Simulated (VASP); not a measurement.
# FeClO (FeClO monolayer) in VASP: single point with PBEsol+U

Aim: the single point of FeClO (FeClO monolayer) with PBEsol+U.

Everything below comes from runs of VASP 6.6.1. Logs are shortened: lines on timing, memory, paths and dates and some standing lists are left out, and cuts for length are marked.

## 1. The cell of the first run

The cell holds a slab with vacuum, 12 atoms: a = 4.995 Å, b = 7.500 Å, c = 19.666 Å, α = 90.00°, β = 90.00°, γ = 41.35°.

## 2. Single point, PBEsol+U, collinear spin, ferrimagnetic start

Input file INCAR:

```
SYSTEM = FeClO
  PREC = Accurate
  ENCUT = 520
  EDIFF = 1E-6
  ISMEAR = -1
  SIGMA = 0.05
  LREAL = .False.
  LASPH = .True.
  NELM = 150
  ALGO = Normal
  ISIF = 2
  LWAVE = .False.
  LCHARG = .True.
  ISPIN = 2
  MAGMOM = 4.19 4.19 4.14 -4.12 0.22 0.22 0.01 0.01 0.19 0.19 0.2 0.2
  LORBIT = 11
  LMAXMIX = 4
  LDAU = .True.
  LDAUTYPE = 2
  LDAUL = 2 -1 -1
  LDAUU = 7.2 0 0
  LDAUJ = 0 0 0
  LDAUPRINT = 1
  GGA = PS
  LVHAR = .True.
  NBANDS = 58
  KPAR = 4
```

Input file KPOINTS:

```
regular mesh
0
Gamma
  8 8 1
  0 0 0
```

Input file POSCAR:

```
FeClO
1.0
    3.3000000000      3.7500000000      0.0000000000
    0.0000000000      7.5000000000      0.0000000000
    0.0000000000      0.0000000000     19.6665000000
Fe Cl O
4 4 4
Direct
    0.0000000000      0.2500000000      0.5377320000
    0.0000000000      0.7500000000      0.5377320000
    0.5000000000      0.7500000000      0.4622680000
    0.5000000000      0.2500000000      0.4622680000
    0.5000000000      0.0000000000      0.6186410000
    0.5000000000      0.5000000000      0.6186410000
    0.0000000000      0.0000000000      0.3813590000
    0.0000000000      0.5000000000      0.3813590000
    0.5000000000      0.0000000000      0.4677140000
    0.5000000000      0.5000000000      0.4677140000
    0.0000000000      0.0000000000      0.5322860000
    0.0000000000      0.5000000000      0.5322860000
```

Potentials or basis: VASP PAW PBE potentials, release 64 (Fe, Cl, O).

Launch:

```bash
$ cat potpaw_PBE.64/Fe/POTCAR potpaw_PBE.64/Cl/POTCAR potpaw_PBE.64/O/POTCAR > POTCAR
$ mpirun -np 4 vasp_std > vasp.out
```

OUTCAR:

```text
SYSTEM = FeClO
   PREC = Accurate
   ENCUT = 520
   EDIFF = 1E-6
   ISMEAR = -1
   LREAL = .False.
   LASPH = .True.
   NELM = 150
   ISIF = 2
   ISPIN = 2
   LORBIT = 11
   GGA = PS

 ion  position               nearest neighbor table
   1  0.000  0.250  0.538-  11 1.88  12 1.88   9 2.15  10 2.15   6 2.29   5 2.29   3 2.91   4 2.91
                             4 2.91   3 2.91
   2  0.000  0.750  0.538-  11 1.88  12 1.88  10 2.15   9 2.15   5 2.29   6 2.29   3 2.91   4 2.91
                             3 2.91   4 2.91
   3  0.500  0.750  0.462-   9 1.88  10 1.88  12 2.15  11 2.15   7 2.29   8 2.29   1 2.91   2 2.91
                             2 2.91   1 2.91
   4  0.500  0.250  0.462-   9 1.88  10 1.88  11 2.15  12 2.15   8 2.29   7 2.29   1 2.91   2 2.91
                             1 2.91   2 2.91
   5  0.500  0.000  0.619-   2 2.29   1 2.29
   6  0.500  0.500  0.619-   1 2.29   2 2.29
   7  0.000  0.000  0.381-   3 2.29   4 2.29
   8  0.000  0.500  0.381-   4 2.29   3 2.29
   9  0.500  0.000  0.468-   3 1.88   4 1.88   2 2.15   1 2.15
  10  0.500  0.500  0.468-   3 1.88   4 1.88   1 2.15   2 2.15
  11  0.000  0.000  0.532-   1 1.88   2 1.88   3 2.15   4 2.15
  12  0.000  0.500  0.532-   1 1.88   2 1.88   4 2.15   3 2.15

  LATTYP: Found a base centered orthorhombic cell.
 ALAT       =     6.6000000000
 B/A-ratio  =     1.1363636364
 C/A-ratio  =     2.9797727273

  Lattice vectors:

 A1 = (   3.3000000000,  -3.7500000000,   0.0000000000)
 A2 = (   3.3000000000,   3.7500000000,   0.0000000000)
 A3 = (   0.0000000000,   0.0000000000,  19.6665000000)

Analysis of symmetry for initial positions (statically):
=====================================================================
 Subroutine PRICEL returns following result:

  LATTYP: Found a simple orthorhombic cell.
 ALAT       =     3.3000000000
 B/A-ratio  =     1.1363636364
 C/A-ratio  =     5.9595454545

  Lattice vectors:

 A1 = (   3.3000000000,   0.0000000000,   0.0000000000)
 A2 = (   0.0000000000,   3.7500000000,   0.0000000000)
 A3 = (   0.0000000000,   0.0000000000,  19.6665000000)

   2 primitive cells build up your supercell.

 Routine SETGRP: Setting up the symmetry group for a
 base centered orthorhombic supercell.

 Subroutine GETGRP returns: Found  8 space group operations
 (whereof  4 operations were pure point group operations)
 out of a pool of  8 trial point group operations.

The static configuration has the point symmetry C_2v.
 The point group associated with its full space group is D_2h.

Analysis of symmetry for dynamics (positions and initial velocities):
=====================================================================
 Subroutine PRICEL returns following result:

  LATTYP: Found a simple orthorhombic cell.
 ALAT       =     3.3000000000
 B/A-ratio  =     1.1363636364
 C/A-ratio  =     5.9595454545

  Lattice vectors:

 A1 = (   3.3000000000,   0.0000000000,   0.0000000000)
 A2 = (   0.0000000000,   3.7500000000,   0.0000000000)
 A3 = (   0.0000000000,   0.0000000000,  19.6665000000)

   2 primitive cells build up your supercell.

 Routine SETGRP: Setting up the symmetry group for a
 base centered orthorhombic supercell.

 Subroutine GETGRP returns: Found  8 space group operations
 (whereof  4 operations were pure point group operations)
 out of a pool of  8 trial point group operations.

The dynamic configuration has the point symmetry C_2v.
 The point group associated with its full space group is D_2h.

Analysis of structural, dynamic, and magnetic symmetry:
=====================================================================
 Subroutine PRICEL returns:
 Original cell was already a primitive cell.

 Routine SETGRP: Setting up the symmetry group for a
 base centered orthorhombic supercell.

 Subroutine GETGRP returns: Found  4 space group operations
 (whereof  2 operations were pure point group operations)
 out of a pool of  8 trial point group operations.

The overall configuration has the point symmetry C_1h.
 The point group associated with its full space group is C_2v.

 Subroutine INISYM returns: Found  4 space group operations
 (whereof  2 operations are pure point group operations),
 and found     1 'primitive' translations
[... 117 lines left out ...]
   ISIF   =      2    stress and relaxation
   ISYM   =      2    0-nonsym 1-usesym 2-fastsym
   POTIM  = 0.5000    time-step for ionic-motion
   TEBEG  =    0.0;   TEEND  =   0.0 temperature during run
   PSTRESS=    0.0 pullay stress
   NELECT =      84.0000    total number of electrons
   NUPDOWN=      -1.0000    fix difference up-down
   EMIN   =  10.00;   EMAX   =-10.00  energy-range for DOS
   EFERMI =   0.00;   METHOD = LEGACY
   ISMEAR =    -1;   SIGMA  =   0.05  broadening in eV -4-tet -1-fermi 0-gaus
   EFERMI_NEDOS =   21; number of points for ismear=-14 and -15
   IALGO  =     38    algorithm
   IMIX   =      4    mixing-type and parameters
     AMIX     =   0.40;   BMIX     =  1.00
     AMIX_MAG =   1.60;   BMIX_MAG =  1.00
  volume/ion in A,a.u.               =      40.56       273.73
  Fermi-wavevector in a.u.,A,eV,Ry     =   0.911452  1.722395 11.302970  0.830745
  Thomas-Fermi vector in A             =   2.035733
   LORBIT       =     11    0 simple, 1 ext, 2 COOP (PROOUT), +10 PAW based schemes
 LDA+U is selected, type is set to LDAUTYPE =  2
   angular momentum for each species LDAUL =     2   -1   -1
   U (eV)           for each species LDAUU =   7.2  0.0  0.0
   J (eV)           for each species LDAUJ =   0.0  0.0  0.0
   GGA     = PS    functional components
   LHFCALC =     F    Hartree Fock is set to
   AEXX    =    0.0000 exact exchange contribution
   IVDW    =     0    specifies the selected vdW correction
   LEPSILON=     F    determine dielectric tensor
   LRPA    =     F    only Hartree local field effects (RPA)
 spin polarized calculation
  energy-cutoff  :      520.00
  volume of cell :      486.75
 maximum number of plane-waves:     13129
 NGX is ok and might be reduce to    40
   NGX = 19   NGY = 27   NGZ = 73

 number of electron      83.9999993 magnetization       9.9998806

atom =   1  type =  1  l = 2

 onsite density matrix

spin component  1
[... 116 lines left out ...]
  o =  0.0408  v =  0.0000  0.0000 -0.8881  0.0000  0.4597  0.0000  0.0000  0.0000  0.0000  0.0000      0.0000  0.0000  0.0000  0.0000  0.0000  0.0000  0.0000  0.0000  0.0000  0.0000
  o =  0.0741  v =  1.0000  0.0000  0.0000  0.0000  0.0000  0.0000  0.0000  0.0000  0.0000  0.0000      0.0000  0.0000  0.0000  0.0000  0.0000  0.0000  0.0000  0.0000  0.0000  0.0000
  o =  0.0841  v =  0.0000  1.0000  0.0000  0.0000  0.0000  0.0000  0.0000  0.0000  0.0000  0.0000      0.0000  0.0000  0.0000  0.0000  0.0000  0.0000  0.0000  0.0000  0.0000  0.0000
  o =  0.2622  v =  0.0000  0.0000  0.0000 -1.0000  0.0000  0.0000  0.0000  0.0000  0.0000  0.0000      0.0000  0.0000  0.0000  0.0000  0.0000  0.0000  0.0000  0.0000  0.0000  0.0000
  o =  0.3213  v =  0.0000  0.0000 -0.4597  0.0000 -0.8881  0.0000  0.0000  0.0000  0.0000  0.0000      0.0000  0.0000  0.0000  0.0000  0.0000  0.0000  0.0000  0.0000  0.0000  0.0000
  o =  0.9827  v =  0.0000  0.0000  0.0000  0.0000  0.0000  0.0000  0.0000 -0.8926  0.0000  0.4508      0.0000  0.0000  0.0000  0.0000  0.0000  0.0000  0.0000  0.0000  0.0000  0.0000
  o =  1.0001  v =  0.0000  0.0000  0.0000  0.0000  0.0000  0.0000  1.0000  0.0000  0.0000  0.0000      0.0000  0.0000  0.0000  0.0000  0.0000  0.0000  0.0000  0.0000  0.0000  0.0000
  o =  1.0008  v =  0.0000  0.0000  0.0000  0.0000  0.0000  1.0000  0.0000  0.0000  0.0000  0.0000      0.0000  0.0000  0.0000  0.0000  0.0000  0.0000  0.0000  0.0000  0.0000  0.0000
  o =  1.0658  v =  0.0000  0.0000  0.0000  0.0000  0.0000  0.0000  0.0000  0.0000 -1.0000  0.0000      0.0000  0.0000  0.0000  0.0000  0.0000  0.0000  0.0000  0.0000  0.0000  0.0000
  o =  1.1449  v =  0.0000  0.0000  0.0000  0.0000  0.0000  0.0000  0.0000 -0.4508  0.0000 -0.8926      0.0000  0.0000  0.0000  0.0000  0.0000  0.0000  0.0000  0.0000  0.0000  0.0000

 number of electron      83.9999993 magnetization      10.0000408

 Free energy of the ion-electron system (eV)
  ---------------------------------------------------
  ext. energy  EPLUGINS =         0.00000000
  ---------------------------------------------------
  free energy    TOTEN  =       -64.78179677 eV

  energy without entropy =      -64.78179676  energy(sigma->0) =      -64.78179677

 E-fermi :  -3.1095     XC(G=0):  -4.2261

 val. band max:       -4.2910070981   @ k =   0.1250   0.2500   0.0000
 cond. band min:      -1.6917467852   @ k =   0.0000   0.0000   0.0000
 fundamental gap:      2.5992603130
 Fermi energy:        -3.1094724282

 spin component 1

 k-point     1 :       0.0000    0.0000    0.0000
  band No.  band energies     occupation
      1     -22.6813      1.00000
      2     -21.9413      1.00000
      3     -21.4308      1.00000
      4     -21.3701      1.00000
      5     -18.2450      1.00000
      6     -18.0073      1.00000
[... 1186 lines left out ...]
     53       2.8795      0.00000
     54       3.6227      0.00000
 Fermi energy:        -3.1094724282

 spin component 2

 k-point     1 :       0.0000    0.0000    0.0000
  band No.  band energies     occupation
      1     -22.2713      1.00000
      2     -21.1696      1.00000
      3     -21.0544      1.00000
      4     -21.0125      1.00000
      5     -18.0386      1.00000
      6     -17.7751      1.00000
[... 1186 lines left out ...]
     53       3.3615      0.00000
     54       3.7590      0.00000
 [bands above 54 left out]

------------------------ aborting loop because EDIFF is reached ----------------------------------------

  FORCE on cell =-STRESS in cart. coord.  units (eV):
  Direction    XX          YY          ZZ          XY          YZ          ZX
  --------------------------------------------------------------------------------------
  -------------------------------------------------------------------------------------
  Total        2.4649111     10.6902786      6.1123224      0.0000000      0.0000000      0.0000000
  in kB        8.1135249     35.1882222     20.1193783      0.0000000      0.0000000      0.0000000
  external PRESSURE =      21.1403751 kB  Pullay stress =       0.0000000 kB

 VOLUME and BASIS-vectors are now :
 -----------------------------------------------------------------------------
  energy-cutoff  :      520.00
  volume of cell :      486.75
      direct lattice vectors                 reciprocal lattice vectors
     3.300000000  3.750000000  0.000000000     0.303030303  0.000000000  0.000000000
     0.000000000  7.500000000  0.000000000    -0.151515152  0.133333333  0.000000000
     0.000000000  0.000000000 19.666500000     0.000000000  0.000000000  0.050847889

 POSITION                                       TOTAL-FORCE (eV/Angst)
 -----------------------------------------------------------------------------------
      0.00000      1.87500     10.57531         0.000000     -0.000000      0.402768
      0.00000      5.62500     10.57531         0.000000     -0.000000      0.402768
      1.65000      7.50000      9.09119         0.000000     -0.000000     -0.384581
      1.65000      3.75000      9.09119         0.000000     -0.000000     -0.445224
      1.65000      1.87500     12.16650         0.000000      0.006652      1.007226
      1.65000      5.62500     12.16650         0.000000     -0.006652      1.007226
      0.00000      0.00000      7.50000         0.000014     -0.000000     -0.944124
      0.00000      3.75000      7.50000        -0.000014     -0.000000     -0.944124
      1.65000      1.87500      9.19830         0.000000      0.088534      1.560091
      1.65000      5.62500      9.19830         0.000000     -0.088534      1.560091
      0.00000      0.00000     10.46820        -0.041653     -0.000000     -1.611060
      0.00000      3.75000     10.46820         0.041653     -0.000000     -1.611060
 -----------------------------------------------------------------------------------
    total drift:                                0.000000      0.000000     -0.000014

  FREE ENERGIE OF THE ION-ELECTRON SYSTEM (eV)
  ---------------------------------------------------
  free  energy   TOTEN  =       -64.7817967650 eV

  energy  without entropy=      -64.7817967650  energy(sigma->0) =      -64.78179677

 total charge

# of ion       s       p       d       tot
------------------------------------------
    1        0.416   0.614   5.936   6.966
    2        0.416   0.614   5.936   6.966
    3        0.413   0.612   5.941   6.966
    4        0.413   0.612   5.941   6.966
    5        1.594   3.538   0.000   5.131
    6        1.594   3.538   0.000   5.131
    7        1.594   3.538   0.000   5.131
    8        1.594   3.538   0.000   5.131
    9        1.560   3.484   0.000   5.045
   10        1.560   3.484   0.000   5.045
   11        1.558   3.493   0.000   5.051
   12        1.558   3.493   0.000   5.051
--------------------------------------------------
tot         14.269  30.558  23.753  68.580

 magnetization (x)

# of ion       s       p       d       tot
------------------------------------------
    1        0.027   0.036   4.449   4.512
    2        0.027   0.036   4.449   4.512
    3        0.019   0.019   4.396   4.434
    4       -0.017  -0.020  -4.396  -4.433
    5        0.006   0.165   0.000   0.172
    6        0.006   0.165   0.000   0.172
    7        0.000   0.007   0.000   0.008
    8        0.000   0.007   0.000   0.008
    9        0.005   0.130   0.000   0.135
   10        0.005   0.130   0.000   0.135
   11        0.009   0.152   0.000   0.161
   12        0.009   0.152   0.000   0.161
--------------------------------------------------
tot          0.097   0.979   8.898   9.974
```

Wall time 14 min (4 MPI ranks of Intel Xeon 6975P-C (Granite Rapids), shared host); peak memory 1.5 GiB.

What came out:

* Free energy: -64.7818 eV
* Largest force: 1.612 eV/Å
* Band gap on the k mesh: 2.60 eV
* Net moment: 10.00 μB per cell
* Site moments: Fe +4.51, +4.43, -4.43; Cl +0.17, +0.01; O +0.14, +0.16 μB
* Valence electrons inside the program's atomic spheres: Fe 6.97; Cl 5.13; O 5.04, 5.05

Forces in eV/Å, atoms in the order of the input:
```
Fe   0.000  0.000  0.403
Fe   0.000  0.000  0.403
Fe   0.000  0.000 -0.385
Fe   0.000  0.000 -0.445
Cl   0.000  0.007  1.007
Cl   0.000 -0.007  1.007
Cl   0.000  0.000 -0.944
Cl   0.000  0.000 -0.944
O    0.000  0.089  1.560
O    0.000 -0.089  1.560
O   -0.042  0.000 -1.611
O    0.042  0.000 -1.611
```

Levels at points of the mesh, in eV from the valence-band top:
Spin up:
```
           k point  band 44  band 45  band 46  band 47  band 48  band 49  band 50  band 51
(0.00, 0.00, 0.00)    -0.32    -0.26    -0.04    -0.02     3.26     3.39     3.57     3.66
(0.50, 0.00, 0.00)    -0.25    -0.20    -0.13    -0.11     3.20     3.42     3.44     3.65
(0.00, 0.50, 0.00)    -0.37    -0.31    -0.22    -0.15     3.12     3.41     3.53     3.54
```
Spin down:
| k point | band 33 | band 34 | band 35 | band 36 | band 37 | band 38 | band 39 | band 40 | band 41 | band 42 |
| --- | --- | --- | --- | --- | --- | --- | --- | --- | --- | --- |
| (0.00, 0.00, 0.00) | -0.47 | -0.40 | -0.39 | -0.30 | -0.27 | 2.60 | 2.80 | 3.06 | 3.14 | 3.33 |
| (0.50, 0.00, 0.00) | -0.48 | -0.48 | -0.37 | -0.24 | -0.20 | 2.62 | 2.77 | 2.89 | 2.94 | 3.17 |
| (0.00, 0.50, 0.00) | -0.69 | -0.48 | -0.39 | -0.35 | -0.10 | 2.92 | 2.95 | 3.07 | 3.13 | 3.18 |

Eigenvalues of the final occupation matrices:
```
    site  spin  trace               eigenvalues
site 1 d     1   5.22  0.98 1.00 1.00 1.07 1.16
site 1 d     2   0.75  0.04 0.08 0.08 0.27 0.29
site 2 d     1   5.22  0.98 1.00 1.00 1.07 1.16
site 2 d     2   0.75  0.04 0.08 0.08 0.27 0.29
site 3 d     1   5.19  0.98 1.00 1.00 1.07 1.14
site 3 d     2   0.78  0.04 0.07 0.08 0.26 0.33
site 4 d     1   0.78  0.04 0.07 0.08 0.26 0.32
site 4 d     2   5.19  0.98 1.00 1.00 1.07 1.14
```

Caveat: the PAW data sets were made with another functional, which shifts forces and pressure a little. The state reached can hang on the start; a lower one may exist.
